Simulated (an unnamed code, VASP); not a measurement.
# Ta (110): VASP beside the unnamed code

One calculation is typed for both programs; each brings its own data sets. How far apart do they land? Of the first pair: The structure shown is the start of the unnamed-code relaxation below; VASP solves that cell, so the two are compared at the walk's first step.

Method: plane waves, with VASP 6.6.1 beside it; PBE, in the unnamed code.

### 1. Set-up

The cell holds 4 atoms: 4 Ta. Its edges and angles: a = 2.867 Å, b = 2.867 Å, c = 25.022 Å, α = 90.0°, β = 90.0°, γ = 70.5°. Vacuum lies along c.

### 2. The unnamed code: relaxation, PBE

The unnamed code runs on its default PAW (the set named soft_2) files.

The two programs are compared at the cell with which this relaxation starts, whose forces are those of its first step.

File input.yaml:

```yaml
crystal:
  lattice:
    - [2.3405234457, -1.655, 0.0]
    - [2.3405234457, 1.655, 0.0]
    - [0.0, 0.0, 25.0215703372]
  atoms:
    - { symbol: Ta, position: [0.0, 0.0, 0.3596896549] }
    - { symbol: Ta, position: [0.5, 0.5, 0.453229885] }
    - { symbol: Ta, position: [0.0, 0.0, 0.546770115] }
    - { symbol: Ta, position: [0.5, 0.5, 0.6403103451] }
kpoints:
  mp_grid: { grid: [12, 12, 1] }
hamiltonian:
  xc: pbe
scf:
  occupations: { method: fermi_dirac, width: 0.1 }
  convergence: { dr2_threshold: 1.0e-08 }
efield:
  axis: 3
  dipole_correction: true
  ramp_position: 0.97
  ramp_width: 0.06
relax:
  f_tol: 0.02
  max_steps: 60
  constraints: [{ sites: [0, 1] }]
output:
  write_potential: true
  write_density: true
  volumetric_format: npy
```

Command:

```sh
$ dft run input.yaml --threads 4 --pin off --max-ram 16384MiB --backend cpu --events-out ev --progress --plain --runs-dir out
```

Numbers of over 12 decimals in the logs are rounded to 6 here.

What it wrote:

```text
Engine: dft, aarch64-unknown-linux-gnu
Pseudopotentials: kind: paw
Pseudopotential: Ta, paw, valence charge 13, recommended cutoff 420 eV (normal), Ta.paw
Functional definition: PBE
  parameter kappa = 0.804
  parameter beta = 0.066725
  exchange = pbe_x(kappa = kappa, mu = beta*pi^2/3)
  correlation = pbe_c(beta = beta)
Crystal: 4 atoms, lattice volume = 193.845 Å³
Basis set: ecut = 420 eV, 3793 PW (Γ), exchange–correlation on 40×40×360 points (8 copies of the dense FFT grid, shifted against one another)
Bands: 32, of which v1, the nominal top of the filled ones, is band 26 counted from 1 (25 counted from 0)
Symmetry: 4 space group operations
k-points: 43 of 144
Non-local potential: Ta, projectors of the file, l = 0: 3, l = 1: 2, l = 2: 2, l = 3: 1
PAW form: soft (Blöchl's): semilocal exchange-correlation on the pseudo side does not see the compensation charge
PAW one-centre angular grid: Ta, 590 points (default); XC on 64 Gauss nodes
Initial density: superposition of atomic densities (neutral atoms: chi_scale 0, normalization atom), corrected by the library's trained network
Initial wavefunctions: pseudopotential atomic-orbital guess
Functional: x = pbe(κ = 0.804, μ = 0.219515), c = pbe(β = 0.066725)
SCF iter   1: F=—  HF=-39726.805781 eV  |F-HF|=—  |Δ(HF+E_count)|=         —  Δρ=5.76e-3  dr2=1.31e0  ethr=1.77e-3  p=0.000 e·Å  D=2.87e-15 V/Å  ΔV_dip=-0.00 eV  dr2_dipole=3.97e-7  V_vac-E_F(+/−)=4.99/4.99 eV  ⟨swp⟩=7.2  Hψ=6700  notcnv=0
efield: sawtooth ramp at fractional position 0.9700 (set: `efield.ramp_position`, or a place that a band, a saddle search or an elastic batch's reference lends), width 0.0600; the density the first Hamiltonian is built on has a dipole p = 0.000 e·Å; the dipole correction subtracts the counter field D = 2.87e-15 V/Å, which shifts the + side's vacuum level by -0.00 eV against the − side's; the planar-averaged density in the ramp window peaks in size at 1.7e-5 e/Å³
preconditioner: auto → LDOS  [metal: Δε(μ)=0.027 eV  Ē_g=3.845 eV  σ=0.100 eV  W_gap=0.07  n_scr=16 (ndim 8)  ℏωp=11.9 eV  f_vac=0.544  D(μ)=5.69/eV (n_scr^D=18)  β→1.0]
SCF iter   2: F=—  HF=-39726.762829 eV  |F-HF|=—  |Δ(HF+E_count)|=   4.30e-2  Δρ=1.63e-3  dr2=8.36e-3  ethr=1.77e-3  p=0.000 e·Å  D=1.67e-5 V/Å  ΔV_dip=-0.00 eV  dr2_dipole=3.15e-7  V_vac-E_F(+/−)=4.81/4.81 eV  ⟨swp⟩=1.4  Hψ=1741  notcnv=0
SCF iter   3: F=—  HF=-39726.763830 eV  |F-HF|=—  |Δ(HF+E_count)|=   1.00e-3  Δρ=5.10e-4  dr2=2.77e-3  ethr=1.61e-5  p=0.000 e·Å  D=3.06e-6 V/Å  ΔV_dip=-0.00 eV  dr2_dipole=3.35e-9  V_vac-E_F(+/−)=4.83/4.83 eV  ⟨swp⟩=2.9  Hψ=2823  notcnv=0
SCF iter   4: F=—  HF=-39726.763797 eV  |F-HF|=—  |Δ(HF+E_count)|=   3.32e-5  Δρ=1.73e-4  dr2=1.10e-4  ethr=5.34e-6  p=0.000 e·Å  D=2.16e-6 V/Å  ΔV_dip=-0.00 eV  dr2_dipole=4.75e-12  V_vac-E_F(+/−)=4.82/4.82 eV  ⟨swp⟩=2.3  Hψ=2226  notcnv=0
SCF iter   5: F=—  HF=-39726.763802 eV  |F-HF|=—  |Δ(HF+E_count)|=   5.00e-6  Δρ=5.33e-5  dr2=4.45e-6  ethr=2.12e-7  p=0.000 e·Å  D=1.34e-6 V/Å  ΔV_dip=-0.00 eV  dr2_dipole=4.23e-11  V_vac-E_F(+/−)=4.81/4.81 eV  ⟨swp⟩=2.5  Hψ=2216  notcnv=0
SCF iter   6: F=—  HF=-39726.763676 eV  |F-HF|=—  |Δ(HF+E_count)|=   1.25e-4  Δρ=2.05e-5  dr2=1.62e-6  ethr=8.57e-9  p=0.000 e·Å  D=6.97e-7 V/Å  ΔV_dip=-0.00 eV  dr2_dipole=2.92e-13  V_vac-E_F(+/−)=4.81/4.81 eV  ⟨swp⟩=2.7  Hψ=2519  notcnv=0
SCF iter   7: F=—  HF=-39726.763677 eV  |F-HF|=—  |Δ(HF+E_count)|=   4.16e-7  Δρ=5.04e-6  dr2=4.42e-8  ethr=3.12e-9  p=0.000 e·Å  D=3.02e-7 V/Å  ΔV_dip=-0.00 eV  dr2_dipole=1.73e-12  V_vac-E_F(+/−)=4.81/4.81 eV  ⟨swp⟩=2.7  Hψ=2586  notcnv=0
SCF iter   8: F=-39726.763677 eV  HF=-39726.763677 eV  |F-HF|=1.95e-8  |Δ(HF+E_count)|=   7.49e-8  Δρ=1.58e-6  dr2=3.85e-9  ethr=1.92e-11  p=0.000 e·Å  D=1.31e-7 V/Å  ΔV_dip=-0.00 eV  dr2_dipole=1.82e-13  V_vac-E_F(+/−)=4.81/4.81 eV  ⟨swp⟩=10.9  Hψ=10415  notcnv=0
SCF 1 converged in 8 iterations: F = -39726.763677 eV  dr2 = 3.85e-9
  greatest PAW one-centre occupation: 0.999 electrons in one spin orbital (limit 2), on the Ta atom at site 0 (counted from 0), in its partial waves of l = 0
relax step   1: F+E_penalty+E_count = -39726.76367691 eV  Δ(F+E_penalty+E_count) = +0.000e0 eV  max|allowed force component| = 4.148e-1 eV/Å  Δτ_max = 0.0000 Å  (8 SCF iters, accepted)
[...]
relax step   2: F+E_penalty+E_count = -39726.74212442 eV  Δ(F+E_penalty+E_count) = +2.155e-2 eV  max|allowed force component| = 7.793e-1 eV/Å  Δτ_max = 0.1926 Å  (10 SCF iters, rejected (line search))
[...]
relax step   3: F+E_penalty+E_count = -39726.78312741 eV  Δ(F+E_penalty+E_count) = -1.945e-2 eV  max|allowed force component| = 1.779e-2 eV/Å  Δτ_max = 0.0888 Å  (9 SCF iters, accepted)
NSCF: frozen V_eff on 43 k-points
the band table was solved once a step of the walk had ended and its energy, with any forces and stress, was formed, with the checks that follow a solve (7258 applications of the Hamiltonian). They found nothing against the state; the energy, forces and stress were not computed again (output.eigenvalues in the input reference)
WARN: The output density's exchange-correlation potential varies sharply where the density is thin. Do not read a vacuum level from v_tot or v_xc, or from such a field of the output density. On a cell that repeats whose density bears no net charge and no dipole along the vacuum's axis use v_es (v_loc + v_h of the components); under efield.dipole_correction with no amplitude use v_es + v_field, which holds any externa [...]
SCF converged after 9 iterations
Free energy (F): -39726.783127 eV
Harris-Foulkes:  -39726.783127 eV  (|F-HF|=3.39e-9)
Internal energy: -39726.594280 eV  (E = F + TS)
E sigma→0 (E₀):  -39726.688704 eV
Entropy (-TS):   -0.188848 eV (-47.212 meV/atom)
Fermi energy:    4.106388 eV
Dipole field:    D = 0.002028 V/Å  (p = 0.002172 e·Å, saw-weighted, corrected)
Work function:   Φ+ = 4.7668 eV   Φ− = 4.8176 eV
Levels:          The Fermi level and band energies are counted from a zero that moves with the ramp; work functions are not
--- Per-component energies (eV) ---
  E_band       = -1175.816873
  E_kinetic    = 1457.922004
  E_local      = -55624.545187  (includes V_loc(G=0)·N_el)
  E_nonlocal   = 59.651063
  E_hartree    = 27096.646443
  E_xc         = -870.143284
  E_vxc        = -811.251716  (∫ρ·V_xc dr)
  E_paw        = -33585.914433  (= ΣΔE_a)
  E_vpaw       = -450.895849  (= ΣTr[D̂ρ^β])
  E_aug_tail   = 0.000571  (compensation charges beyond the density's cutoff)
  E_efield     = 0.000002  (sawtooth field / dipole correction)
  E_vefield    = 0.002282  (∫n·V_field dr)
  E_ewald      = 21739.788541
  E_smearing   = -0.188848  (= −TS)
  E_closure    = -0.000000  (closes the sum)
  Σ components = -39726.783127   (vs F -39726.783127, Δ=0.00e0)
--- Forces (eV/Å), atoms counted from 1 ---
  atom   1  Ta     0.00000000     0.00000000     0.43128867
  atom   2  Ta     0.00000000     0.00000000    -0.43322402
  atom   3  Ta     0.00000000     0.00000000    -0.01585177
  atom   4  Ta     0.00000000     0.00000000     0.01778526
  max |Σ_I F_I| component: 1.87e-6 eV/Å
--- Band table (eV; the first three rows and the last of 43) ---
  k-point 0: bands = [... 22 lower, 3.5859, 3.8018, 3.9092, 4.4738, 4.5203, 4.6621, 5.1191, 5.3470, ... 2 higher]
  k-point 1: bands = [... 22 lower, 3.5025, 3.7840, 3.9078, 4.2606, 4.4534, 4.7338, 5.0508, 5.2065, ... 2 higher]
  k-point 2: bands = [... 22 lower, 3.3305, 3.6231, 3.8165, 3.9022, 4.1304, 4.4107, 5.2264, 5.4658, ... 2 higher]
  k-point 42: bands = [... 22 lower, 2.9030, 3.3565, 4.2352, 5.6752, 5.9858, 6.4812, 6.5254, 6.5718, ... 2 higher]
--- Relaxed structure (3 steps of the walk, 2 accepted, 0 SCFs on fresh bases) ---
  F+E_penalty+E_count = -39726.78312741 eV   max|allowed force component| = 1.779e-2 eV/Å
  atoms:
    - { symbol: Ta, position: [0.0, 0.0, 0.3596896549] }
    - { symbol: Ta, position: [0.5, 0.5, 0.453230] }
    - { symbol: Ta, position: [0.0, 0.0, 0.546866] }
    - { symbol: Ta, position: [0.5, 0.5, 0.636762] }
```

Run time: 19 s. Hardware: 4 threads of Arm Neoverse V1, shared host; peak memory 0.57 GiB.

The column dr2 measures how far the density is from self-consistency, as an energy; F and HF (Harris–Foulkes) agree once it is small.

### 3. VASP: single point, PBE, start cell, pair 1

The same cell, functional, mesh and smearing now go to VASP, with its own data sets.

Lines of VASP's logs that name or quote its potential files are left out.

File INCAR:

```
SYSTEM = Ta
PREC = Accurate
ENCUT = 400
EDIFF = 1E-06
NELM = 120
ISMEAR = -1
SIGMA = 0.1
LREAL = .FALSE.
ALGO = Normal
GGA = PE
NBANDS = 28
LASPH = .TRUE.
LORBIT = 11
LWAVE = .FALSE.
LCHARG = .FALSE.
ISIF = 2
LDIPOL = .TRUE.
IDIPOL = 3
DIPOL = 0.5 0.5 0.5
LVHAR = .TRUE.
GGA_COMPAT = .FALSE.
NELMDL = -8
KPAR = 4
```

File POSCAR:

```
Ta
1.0
    2.3405234457     -1.6550000000      0.0000000000
    2.3405234457      1.6550000000      0.0000000000
    0.0000000000      0.0000000000     25.0215703372
Ta
4
Direct
    0.9999999048      0.0000000000      0.3596896549
    0.4999999048      0.5000000000      0.4532298672
    0.9999999048      0.0000000000      0.5467701194
    0.4999999048      0.5000000000      0.6403103316
```

File KPOINTS:

```
Automatic mesh
0
Gamma
12 12 1
0 0 0
```

The projector-augmented-wave data sets are Ta_pv (PBE family, release 64).

Command:

```sh
$ mpirun -np 4 vasp_std
```

What it wrote:

```text
[banner, memory and clock lines left out]
running    4 mpi-ranks, on    1 nodes
 distrk:  each k-point on    1 cores,    4 groups
 distr:  one band on    1 cores,    1 groups

 POSCAR found type information on POSCAR Ta
 POSCAR found :  1 types and       4 ions
 LDA part: xc-table for (Slater+PW92), standard interpolation
 POSCAR, INCAR and KPOINTS ok, starting setup
 FFT: planning ... GRIDC
 FFT: planning ... GRID_SOFT
 FFT: planning ... GRID
 WAVECAR not read
 entering main loop
       N       E                     dE             d eps       ncg     rms          rms(c)
DAV:   1     0.281089366020E+03    0.28109E+03   -0.23088E+04  3144   0.113E+03
DAV:   2    -0.361099009763E+02   -0.31720E+03   -0.31227E+03  2948   0.326E+02
DAV:   3    -0.481902771204E+02   -0.12080E+02   -0.11600E+02  2956   0.571E+01
DAV:   4    -0.487533106395E+02   -0.56303E+00   -0.55390E+00  3404   0.102E+01
DAV:   5    -0.487702723945E+02   -0.16962E-01   -0.16889E-01  3352   0.152E+00
DAV:   6    -0.487708738782E+02   -0.60148E-03   -0.59993E-03  3500   0.243E-01
DAV:   7    -0.487709002706E+02   -0.26392E-04   -0.26381E-04  3352   0.430E-02
DAV:   8    -0.487709017534E+02   -0.14827E-05   -0.14821E-05  2892   0.844E-03    0.252E+01
DAV:   9    -0.519400562606E+02   -0.31692E+01   -0.82689E+01  3244   0.407E+01    0.140E+01
DAV:  10    -0.525961062812E+02   -0.65605E+00   -0.15226E+02  3224   0.344E+01    0.136E+01
DAV:  11    -0.453195306534E+02    0.72766E+01   -0.34636E+01  3276   0.185E+01    0.357E+00
DAV:  12    -0.450204298021E+02    0.29910E+00   -0.32292E+00  3276   0.909E+00    0.102E+00
DAV:  13    -0.450458634224E+02   -0.25434E-01   -0.22957E-01  2952   0.282E+00    0.103E+00
DAV:  14    -0.450267587953E+02    0.19105E-01   -0.54798E-02  2880   0.863E-01    0.435E-01
[...]
DAV:  21    -0.450229821893E+02   -0.73901E-04   -0.31035E-05  2688   0.366E-02    0.157E-02
DAV:  22    -0.450229856791E+02   -0.34899E-05   -0.20237E-06  2020   0.146E-02    0.798E-03
DAV:  23    -0.450230017137E+02   -0.16035E-04   -0.44101E-06  2184   0.175E-02    0.264E-03
DAV:  24    -0.450230053696E+02   -0.36559E-05   -0.34801E-07  1576   0.492E-03    0.121E-03
DAV:  25    -0.450230088836E+02   -0.35140E-05   -0.46400E-07  1640   0.168E-03    0.686E-04
DAV:  26    -0.450230100851E+02   -0.12015E-05   -0.68589E-08  1524   0.847E-04    0.321E-04
DAV:  27    -0.450230111899E+02   -0.11048E-05   -0.11117E-07  1548   0.852E-04    0.291E-04
DAV:  28    -0.450230117738E+02   -0.58386E-06   -0.15128E-08  1440   0.437E-04
   1 F= -.45023012E+02 E0= -.44925701E+02  d E =-.194622E+00
```

(Continued in part 2 of 2.)

[Lines on the potential files, build, host, timing and source positions are cut from VASP's logs without a mark.]

[Logs are printed without paths, hosts, clocks, repeated set-up lines and the standing remarks that a program may print on its own settings, such as how far it seeks lower states.]

[Hosts, paths, dates, database ids (printed as entryN), source tags and the programs' standing remarks are cut or masked in the printed files.]

[VASP runs that did not converge can be left out without a line of their own.]
